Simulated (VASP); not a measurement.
VASP ran on this input.

KPOINTS:
```
Regular mesh
0
gamma
  11 11 8
```

INCAR:
```
ALGO=Normal
EDIFF=1E-6
EDIFFG=-0.02
ENCUT=520
GGA=RE
IBRION=2
ISIF=3
ISMEAR=1
LASPH=.True.
LCHARG=.False.
LREAL=.False.
LWAVE=.False.
NELM=100
NSW=60
PREC=Accurate
SIGMA=0.1
SYSTEM=AlB2
```

POSCAR:
```
AlB2
1.0
  1.5055595168  -2.6077051110   0.0000000000
  1.5055595168   2.6077051110   0.0000000000
  0.0000000000   0.0000000000   3.3285440344
Al B
1 2
Cartesian
  0.0000000000   0.0000000000   3.3285440344
  1.5055595168   0.8692367755   1.6642720172
  1.5055595168  -0.8692367755   1.6642720172
```

POTCAR, in this order: Al B (PBE.64 set). Program: vasp_std.

Write an equivalent input for Quantum ESPRESSO's pw.x.

One equivalent input (not run):
```
&CONTROL
  calculation = 'vc-relax'
  pseudo_dir = './pseudo'
  outdir = './out'
  tprnfor = .true.
  tstress = .true.
  nstep = 60
  forc_conv_thr = 0.00078
/
&SYSTEM
  ibrav = 0
  nat = 3
  ntyp = 2
  ecutwfc = 76
  occupations = 'smearing'
  smearing = 'methfessel-paxton'
  degauss = 0.00735
  input_dft = 'revpbe'
/
&ELECTRONS
  conv_thr = 7.3e-08
  electron_maxstep = 100
/
&IONS
/
&CELL
/
ATOMIC_SPECIES
  Al 26.982 Al.upf
  B 10.810 B.upf
CELL_PARAMETERS angstrom
     1.5055595   -2.6077051   -0.0000000
     1.5055595    2.6077051    0.0000000
     0.0000000   -0.0000000    3.3285440
ATOMIC_POSITIONS crystal
  Al   0.0000000  0.0000000  1.0000000
  B    0.3333330  0.6666670  0.5000000
  B    0.6666670  0.3333330  0.5000000
K_POINTS automatic
  11 11 8 0 0 0
```
Limits of the translation: the potentials are each code's own (VASP's PAW set, PseudoDojo norm-conserving files in pw.x), so ENCUT and ecutwfc are chosen apart and not converted; conv_thr bounds pw.x's estimated SCF error, while EDIFF bounds the energy change between steps; forc_conv_thr acts on force components and is met together with etot_conv_thr.

The compound is AlB2 in the AlB2 type structure. This run relaxes it. Symmetry was kept, so distortions that lower it aren't found. The start is the result of an earlier pass.
